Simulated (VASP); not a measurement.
Computed with PBE GGA, VASP's PBE PAW potentials (set 64) (plane waves; VASP).

VASP input:

File KPOINTS:
```
Automatic mesh
0
Gamma
8 8 1
0 0 0
```

POSCAR:
```
Fe slab of TiN/Fe
1
    2.9981330000     0.0000000000     0.0000000000
    0.0000000000     2.9981330000     0.0000000000
    0.0000000000     0.0000000000    22.1750000000
Fe
6
Direct
  0.5000000000   0.0000000000   0.3509234607
  0.0000000000   0.5000000000   0.4069626781
  0.5000000000   0.0000000000   0.4695497257
  0.0000000000   0.5000000000   0.5304502743
  0.5000000000   0.0000000000   0.5930373219
  0.0000000000   0.5000000000   0.6490765393
```

### INCAR
```
SYSTEM  =  Fe slab of TiN/Fe
PREC  =  Normal; ENCUT  =  450; LREAL  =  Auto
LASPH  =  T; SYMPREC  =  1E-4
EDIFF  =  1E-6; NELM  =  100; NELMIN  =  4
ALGO  =  Normal; LMAXMIX  =  4
ISMEAR  =  1; SIGMA  =  0.1
GGA  =  PE
MAGMOM  =  2.5 2.5 2.5 2.5 2.5 2.5
ISPIN  =  2
LWAVE  =  F; LCHARG  =  F; LORBIT  =  11
LVHAR  =  T
DIPOL  =  0.5 0.5 0.5
LDIPOL  =  T; IDIPOL  =  3
```

POTCAR, in this order: Fe (PBE.64 set). Program: vasp_std. Read from the step before: WAVECAR.

What VASP printed:

### OSZICAR
```
       N       E                     dE             d eps       ncg     rms          rms(c)
DAV:   1    -0.465331333897E+02   -0.46533E+02   -0.40405E-04  3716   0.476E-01    0.250E-01
DAV:   2    -0.465437462980E+02   -0.10613E-01   -0.14467E-02  3676   0.351E+00    0.165E+00
DAV:   3    -0.465326559438E+02    0.11090E-01   -0.93308E-03  3676   0.298E+00    0.119E-01
DAV:   4    -0.465327914896E+02   -0.13555E-03   -0.89267E-04  3052   0.333E-01    0.492E-02
DAV:   5    -0.465327890392E+02    0.24503E-05   -0.53379E-05  2808   0.144E-01    0.115E-02
DAV:   6    -0.465327865567E+02    0.24826E-05   -0.78360E-06  2304   0.421E-02    0.780E-03
DAV:   7    -0.465327855689E+02    0.98776E-06   -0.77130E-07  1304   0.171E-02
   1 F= -.46532786E+02 E0= -.46533362E+02  d E =0.172904E-02  mag=    16.0499
```

### OUTCAR
```
------------------------ aborting loop because EDIFF is reached ----------------------------------------
  FORCE on cell =-STRESS in cart. coord.  units (eV):
  Direction    XX          YY          ZZ          XY          YZ          ZX
  --------------------------------------------------------------------------------------
  Total       -5.4931761     -5.4931761     -0.1124187      0.0000000      0.0000000      0.0000000
  in kB      -44.1538607    -44.1538607     -0.9036153      0.0000000      0.0000000      0.0000000
  external PRESSURE =     -29.7371122 kB  Pullay stress =       0.0000000 kB
  volume of cell :      199.33
      direct lattice vectors                 reciprocal lattice vectors
     2.998133000  0.000000000  0.000000000     0.333540907  0.000000000  0.000000000
     0.000000000  2.998133000  0.000000000     0.000000000  0.333540907  0.000000000
     0.000000000  0.000000000 22.175000000     0.000000000  0.000000000  0.045095829
 POSITION                                       TOTAL-FORCE (eV/Angst)
 -----------------------------------------------------------------------------------
      1.49907      0.00000      7.78173         0.000000     -0.000000      0.016551
      0.00000      1.49907      9.02440         0.000000      0.000000     -0.025177
      1.49907      0.00000     10.41227         0.000000      0.000000     -0.003059
      0.00000      1.49907     11.76273        -0.000000     -0.000000      0.003059
      1.49907      0.00000     13.15060        -0.000000     -0.000000      0.025177
      0.00000      1.49907     14.39327        -0.000000     -0.000000     -0.016551
 -----------------------------------------------------------------------------------
    total drift:                                0.000000      0.000000     -0.000000
  FREE ENERGIE OF THE ION-ELECTRON SYSTEM (eV)
  ---------------------------------------------------
  free  energy   TOTEN  =       -46.5327855689 eV

  energy  without entropy=      -46.5345146130  energy(sigma->0) =      -46.53336192

 total charge

# of ion       s       p       d       tot
------------------------------------------
    1        0.454   0.316   6.136   6.906
    2        0.464   0.471   6.232   7.167
    3        0.461   0.479   6.190   7.130
    4        0.461   0.479   6.190   7.130
    5        0.464   0.471   6.232   7.167
    6        0.454   0.316   6.136   6.906
--------------------------------------------------
tot          2.758   2.532  37.116  42.406

 magnetization (x)

# of ion       s       p       d       tot
------------------------------------------
    1        0.002  -0.011   2.962   2.953
    2       -0.016  -0.051   2.498   2.431
    3       -0.010  -0.061   2.619   2.548
    4       -0.010  -0.061   2.619   2.548
    5       -0.016  -0.051   2.498   2.431
    6        0.002  -0.011   2.962   2.953
--------------------------------------------------
tot         -0.047  -0.245  16.158  15.865
```
(Selected blocks of OUTCAR.)

The cell is a thin slab with vacuum, built from Fe (bcc) and stretched in plane to match TiN. Its in-plane stress and its moments are therefore those of a strained film, not of Fe at its own lattice constant.
